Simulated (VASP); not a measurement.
Calculation: optB88-vdW, VASP's PBE PAW potentials (set 64) (plane waves; VASP).

VASP input:

File POSCAR:
```
GdN
1
    0.0000000000     2.4855381237     2.4855381237
    2.4855381237     0.0000000000     2.4855381237
    2.4855381237     2.4855381237     0.0000000000
Gd N
1 1
Direct
  0.0000000000   0.0000000000   0.0000000000
  0.5000000000   0.5000000000   0.5000000000
```

### INCAR
```
ALGO = Normal
AGGAC = 0.0
PREC = Accurate
LWAVE = F
ISMEAR = 0   ! Gaussian
ENCUT = 520   ! plane-wave cut-off (eV)
LORBIT = 11   ! lm-projected
LUSE_VDW = T
GGA = BO
SYSTEM = GdN
SIGMA = 0.05   ! width (eV)
LMAXMIX = 6   ! l cut-off of mixed one-centre charges
LREAL = F   ! projection in real space or not
PARAM1 = 0.1833333333
EDIFF = 1E-7
LCHARG = F
NELM = 100   ! most electronic steps
ICHARG = 11   ! fixed density
PARAM2 = 0.22
LASPH = T
```

**KPOINTS**
```
k-points along high-symmetry lines
15
Line-mode
Reciprocal
  0.000000   0.000000   0.000000 ! GAMMA
  0.500000   0.000000   0.500000 ! X

  0.500000   0.000000   0.500000 ! X
  0.625000   0.250000   0.625000 ! U

  0.375000   0.375000   0.750000 ! K
  0.000000   0.000000   0.000000 ! GAMMA

  0.000000   0.000000   0.000000 ! GAMMA
  0.500000   0.500000   0.500000 ! L

  0.500000   0.500000   0.500000 ! L
  0.500000   0.250000   0.750000 ! W

  0.500000   0.250000   0.750000 ! W
  0.500000   0.000000   0.500000 ! X
```

POTCAR, in this order: Gd_3 N (PBE.64 set). Program: vasp_std. Read from the step before: CHGCAR.

What VASP printed:

**OSZICAR**
```
       N       E                     dE             d eps       ncg     rms          rms(c)
DAV:   1     0.448133406510E+02    0.44813E+02   -0.68636E+03  1980   0.118E+03
DAV:   2    -0.677541712517E+01   -0.51589E+02   -0.46973E+02  2439   0.223E+02
DAV:   3    -0.993175710033E+01   -0.31563E+01   -0.29420E+01  2780   0.402E+01
DAV:   4    -0.100080139678E+02   -0.76257E-01   -0.71928E-01  2729   0.482E+00
DAV:   5    -0.100095834360E+02   -0.15695E-02   -0.15651E-02  2551   0.595E-01
DAV:   6    -0.100096379920E+02   -0.54556E-04   -0.54542E-04  2811   0.759E-02
DAV:   7    -0.100096388216E+02   -0.82956E-06   -0.82895E-06  2494   0.106E-02
DAV:   8    -0.100096388471E+02   -0.25506E-07   -0.25777E-07  2390   0.161E-03
   1 F= -.10009639E+02 E0= -.10007714E+02  d E =-.384999E-02
```

**OUTCAR**
```
 val. band max:        3.9242708861   @ k =   0.5000   0.0000   0.5000

 cond. band min:       3.9492856581   @ k =   0.4643   0.0000   0.4643



 k-point     1 :       0.0000    0.0000    0.0000
  band No.  band energies     occupation
      1     -15.9401      2.00000
      2     -15.9401      2.00000
      3     -15.9401      2.00000
      4      -8.8906      2.00000
      5       3.9096      1.52883
      6       3.9096      1.52883
      7       3.9096      1.52882
      8       6.8938      0.00000
      9       6.8938      0.00000
     10       6.8938      0.00000
     11       7.7654      0.00000

 k-point     2 :       0.0357    0.0000    0.0357
  band No.  band energies     occupation
      1     -15.9597      2.00000
      2     -15.9449      2.00000
      3     -15.9449      2.00000
      4      -8.8566      2.00000
      5       3.7180      2.00000
      6       3.8798      1.88199
      7       3.8798      1.88199
      8       6.8306      0.00000
      9       6.9815      0.00000
     10       6.9815      0.00000
     11       7.8659      0.00000

 k-point     3 :       0.0714    0.0000    0.0714
  band No.  band energies     occupation
      1     -16.0159      2.00000
      2     -15.9590      2.00000
      3     -15.9590      2.00000
      4      -8.7603      2.00000
      5       3.2535      2.00000
      6       3.8028      1.99982
      7       3.8028      1.99982
      8       6.6529      0.00000
      9       7.2306      0.00000
     10       7.2306      0.00000
     11       8.0642      0.00000

 k-point     4 :       0.1071    0.0000    0.1071
  band No.  band energies     occupation
      1     -16.1016      2.00000
      2     -15.9817      2.00000
      3     -15.9817      2.00000
      4      -8.6181      2.00000
      5       2.6971      2.00000
      6       3.7052      2.00000
      7       3.7052      2.00000
      8       6.3898      0.00000
      9       7.6089      0.00000
     10       7.6089      0.00000
...
```

The 4f electrons are frozen in the core of the lanthanide potential, so 4f levels, which can set the real gap, and their magnetism are missing. The density is held fixed in this step, so its total energy and stress have no physical meaning.

The compound is GdN in the rock salt structure. It was relaxed first. The band edges that VASP prints here are misleading: it sorts states by their smeared occupation, and its "val. band max" at X is the bottom of the eighth band, partly filled by the smearing. With 14 electrons in seven bands, the valence band's top is at Γ (3.9096 eV) and the conduction band's bottom at X (3.9243 eV), an indirect gap of only about 0.015 eV, less than the smearing width.
